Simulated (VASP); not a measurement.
# SbAs (rocksalt type) (Fm-3m) in VASP: further runs, part 2 of 2

VASP 6.6.1. Earlier steps stand in the parts before.

**3. Single point, PBE**

This run uses another cell than the first one, of 14.54 Å³/atom.

INCAR reads:

```
SYSTEM = SbAs
PREC = Accurate
ENCUT = 500
EDIFF = 1E-6
ISMEAR = -1
SIGMA = 0.05
LREAL = .FALSE.
LASPH = .TRUE.
NELM = 120
ALGO = Normal
ISIF = 2
LWAVE = .FALSE.
LCHARG = .FALSE.
GGA = PE
NBANDS = 12
GGA_COMPAT = .FALSE.
```

KPOINTS reads:

```
regular mesh
0
G
  15 15 15
  0 0 0
```

POSCAR reads:

```
SbAs
1.0
    0.0000000000      2.4405683796      2.4405683796
    2.4405683796      0.0000000000      2.4405683796
    2.4405683796      2.4405683796      0.0000000000
Sb As
1 1
Direct
    0.0000000000      0.0000000000      0.0000000000
    0.5000000000      0.5000000000      0.5000000000
```

Potentials or basis: VASP PAW PBE potentials, release 64 (Sb, As).

The run is started by

```bash
$ cat potpaw_PBE.64/Sb/POTCAR potpaw_PBE.64/As/POTCAR > POTCAR
$ mpirun -np 1 vasp_std > vasp.out
```

OUTCAR:

```text
SYSTEM = SbAs
   PREC = Accurate
   ENCUT = 500
   EDIFF = 1E-6
   ISMEAR = -1
   LREAL = .FALSE.
   LASPH = .TRUE.
   NELM = 120
   ISIF = 2
   GGA = PE

 ion  position               nearest neighbor table
   1  0.000  0.000  0.000-   2 2.44   2 2.44   2 2.44   2 2.44   2 2.44   2 2.44
   2  0.500  0.500  0.500-   1 2.44   1 2.44   1 2.44   1 2.44   1 2.44   1 2.44

  LATTYP: Found a face centered cubic cell.
 ALAT       =     4.8811367592

  Lattice vectors:

 A1 = (   0.0000000000,   2.4405683796,   2.4405683796)
 A2 = (   2.4405683796,   0.0000000000,   2.4405683796)
 A3 = (   2.4405683796,   2.4405683796,   0.0000000000)

Analysis of symmetry for initial positions (statically):
=====================================================================
 Subroutine PRICEL returns:
 Original cell was already a primitive cell.

 Routine SETGRP: Setting up the symmetry group for a
 face centered cubic supercell.

 Subroutine GETGRP returns: Found 48 space group operations
 (whereof 48 operations were pure point group operations)
 out of a pool of 48 trial point group operations.

The static configuration has the point symmetry O_h .

Analysis of symmetry for dynamics (positions and initial velocities):
=====================================================================
 Subroutine PRICEL returns:
 Original cell was already a primitive cell.

 Routine SETGRP: Setting up the symmetry group for a
 face centered cubic supercell.

 Subroutine GETGRP returns: Found 48 space group operations
 (whereof 48 operations were pure point group operations)
 out of a pool of 48 trial point group operations.

The dynamic configuration has the point symmetry O_h .

 Subroutine INISYM returns: Found 48 space group operations
 (whereof 48 operations are pure point group operations),
 and found     1 'primitive' translations

----------------------------------------------------------------------------------------

                                     Primitive cell

  volume of cell :      29.0739

  direct lattice vectors                    reciprocal lattice vectors
     0.000000000  2.440568380  2.440568380    -0.204870310  0.204870310  0.204870310
     2.440568380  0.000000000  2.440568380     0.204870310 -0.204870310  0.204870310
     2.440568380  2.440568380  0.000000000     0.204870310  0.204870310 -0.204870310

  length of vectors
     3.451484902  3.451484902  3.451484902     0.354845786  0.354845786  0.354845786

  position of ions in fractional coordinates (direct lattice)
     0.000000000  0.000000000  0.000000000
     0.500000000  0.500000000  0.500000000

  ion indices of the primitive-cell ions
   primitive index   ion index
                 1           1
                 2           2

----------------------------------------------------------------------------------------

 KPOINTS: regular mesh

Automatic generation of k-mesh.
 Grid dimensions read from file:
 generate k-points for:   15   15   15

 Generating k-lattice:

  Cartesian coordinates                     Fractional coordinates (reciprocal lattice)
[... 39 lines left out ...]
  0.133333  0.133333  0.000000      6.000000
  0.200000  0.133333  0.000000     24.000000
 [... further k-points ...]
   k-points           NKPTS =    120   k-points in BZ     NKDIM =    120   number of bands    NBANDS=     12
   number of dos      NEDOS =    301   number of ions     NIONS =      2
   total plane-waves  NPLWV =  21952
   dimension x,y,z NGX =    28 NGY =   28 NGZ =   28
   dimension x,y,z NGXF=    56 NGYF=   56 NGZF=   56
   ions per type =               1   1
   NGX,Y,Z   is equivalent  to a cutoff of  13.49, 13.49, 13.49 a.u.
   NGXF,Y,Z  is equivalent  to a cutoff of  26.97, 26.97, 26.97 a.u.
 SYSTEM =  SbAs
   PREC   = accura    normal or accurate (medium, high low for compatibility)
   ISTART =      0    job   : 0-new  1-cont  2-samecut
   ICHARG =      2    charge: 1-file 2-atom 10-const
   ISPIN  =      1    spin polarized calculation?
   LNONCOLLINEAR =      F non collinear calculations
   LSORBIT =      F    spin-orbit coupling
   LASPH  =      T    aspherical Exc in radial PAW
   ENCUT  =  500.0 eV  36.75 Ry    6.06 a.u.   6.29  6.29  6.29*2*pi/ulx,y,z
   NELM   =    120;   NELMIN=  2; NELMDL= -5     # of ELM steps
   EDIFF  = 0.1E-05   stopping-criterion for ELM
   LREAL  =      F    real-space projection
   EDIFFG = 0.1E-04   stopping-criterion for IOM
   NSW    =      0    number of steps for IOM
   IBRION =     -1    ionic relax: 0-MD 1-quasi-New 2-CG
   NFREE  =      0    steps in history (QN), initial steepest desc. (CG)
   ISIF   =      2    stress and relaxation
   ISYM   =      2    0-nonsym 1-usesym 2-fastsym
   POTIM  = 0.5000    time-step for ionic-motion
   TEBEG  =    0.0;   TEEND  =   0.0 temperature during run
   PSTRESS=    0.0 pullay stress
   NELECT =      10.0000    total number of electrons
   NUPDOWN=      -1.0000    fix difference up-down
   EMIN   =  10.00;   EMAX   =-10.00  energy-range for DOS
   EFERMI =   0.00;   METHOD = LEGACY
   ISMEAR =    -1;   SIGMA  =   0.05  broadening in eV -4-tet -1-fermi 0-gaus
   EFERMI_NEDOS =   21; number of points for ismear=-14 and -15
   IALGO  =     38    algorithm
   IMIX   =      4    mixing-type and parameters
     AMIX     =   0.40;   BMIX     =  1.00
     AMIX_MAG =   1.60;   BMIX_MAG =  1.00
  volume/ion in A,a.u.               =      14.54        98.10
  Fermi-wavevector in a.u.,A,eV,Ry     =   1.147028  2.167568 17.900807  1.315672
  Thomas-Fermi vector in A             =   2.283709
   LORBIT       =      0    0 simple, 1 ext, 2 COOP (PROOUT), +10 PAW based schemes
   GGA     = PE    functional components
   LHFCALC =     F    Hartree Fock is set to
   AEXX    =    0.0000 exact exchange contribution
   IVDW    =     0    specifies the selected vdW correction
   LEPSILON=     F    determine dielectric tensor
   LRPA    =     F    only Hartree local field effects (RPA)
 non-spin polarized calculation
  energy-cutoff  :      500.00
  volume of cell :       29.07
 maximum number of plane-waves:       751
 NGX is ok and might be reduce to    28
   NGX = 13   NGY = 13   NGZ = 13

 number of electron      10.0000000 magnetization

 number of electron       9.9999999 magnetization

 Free energy of the ion-electron system (eV)
  ---------------------------------------------------
  ext. energy  EPLUGINS =         0.00000000
  ---------------------------------------------------
  free energy    TOTEN  =        -3.81458566 eV

  energy without entropy =       -3.80675625  energy(sigma->0) =       -3.81067096

 E-fermi :  15.2103     XC(G=0): -12.4410

 val. band max:       15.2101053676   @ k =  -0.3333   0.2000   0.0667
 cond. band min:      15.2173924932   @ k =  -0.2667   0.4667   0.2000
 fundamental gap:      0.0072871256
 Fermi energy:        15.2103442884

 k-point     1 :       0.0000    0.0000    0.0000
  band No.  band energies     occupation
      1      -4.4496      2.00000
      2      11.8741      2.00000
      3      11.8741      2.00000
      4      11.8741      2.00000
      5      14.9269      1.99312
      6      19.3963      0.00000
      7      19.3963      0.00000
      8      19.3963      0.00000
      9      20.6731      0.00000
     10      20.6731      0.00000
     11      20.6731      0.00000
     12      20.9790      0.00000
[... 331 lines left out ...]
 k-point    24 :       0.2000    0.1333    0.0000
  band No.  band energies     occupation
      1      -3.6756      2.00000
      2       8.8363      2.00000
      3      10.5882      2.00000
      4      11.0938      2.00000
      5      14.8141      1.99928
      6      17.2788      0.00000
      7      18.5011      0.00000
      8      20.1481      0.00000
      9      20.5941      0.00000
     10      22.3171      0.00000
     11      22.3420      0.00000
     12      24.6827      0.00000

 [... further k-points ...]

------------------------ aborting loop because EDIFF is reached ----------------------------------------

  FORCE on cell =-STRESS in cart. coord.  units (eV):
  Direction    XX          YY          ZZ          XY          YZ          ZX
  --------------------------------------------------------------------------------------
  -------------------------------------------------------------------------------------
  Total       22.3261655     22.3261655     22.3261655      0.0000000      0.0000000     -0.0000000
  in kB     1230.3304854   1230.3304854   1230.3304854      0.0000000      0.0000000     -0.0000000
  external PRESSURE =    1230.3304854 kB  Pullay stress =       0.0000000 kB

 VOLUME and BASIS-vectors are now :
 -----------------------------------------------------------------------------
  energy-cutoff  :      500.00
  volume of cell :       29.07
      direct lattice vectors                 reciprocal lattice vectors
     0.000000000  2.440568380  2.440568380    -0.204870310  0.204870310  0.204870310
     2.440568380  0.000000000  2.440568380     0.204870310 -0.204870310  0.204870310
     2.440568380  2.440568380  0.000000000     0.204870310  0.204870310 -0.204870310

 POSITION                                       TOTAL-FORCE (eV/Angst)
 -----------------------------------------------------------------------------------
      0.00000      0.00000      0.00000        -0.000000      0.000000     -0.000000
      2.44057      2.44057      2.44057         0.000000     -0.000000      0.000000
 -----------------------------------------------------------------------------------
    total drift:                                0.000000      0.000000      0.000000

  FREE ENERGIE OF THE ION-ELECTRON SYSTEM (eV)
  ---------------------------------------------------
  free  energy   TOTEN  =        -3.8145856626 eV

  energy  without entropy=       -3.8067562517  energy(sigma->0) =       -3.81067096
```

Run time: 31 s. Hardware: 1 thread of Intel Xeon 8481C, shared host; peak memory 0.19 GiB.

Results:

```yaml
Free_energy: -3.8146 eV
Pressure: 123.0 GPa
Band_gap_on_the_k_mesh: zero (bands 5 and 6 overlap by 2.51 eV)
```

Levels at points of the mesh, in eV from the Fermi level:
```tsv
k point	band 3	band 4	band 5	band 6	band 7	band 8
(0.00, 0.00, 0.00)	-3.34	-3.34	-0.28	4.19	4.19	4.19
```

Caveat: the cell stands under pressure; spin-orbit coupling is left out, which moves the levels of the heavy elements.

The gap in the log of VASP goes by the Fermi energy; the results here count the filled bands.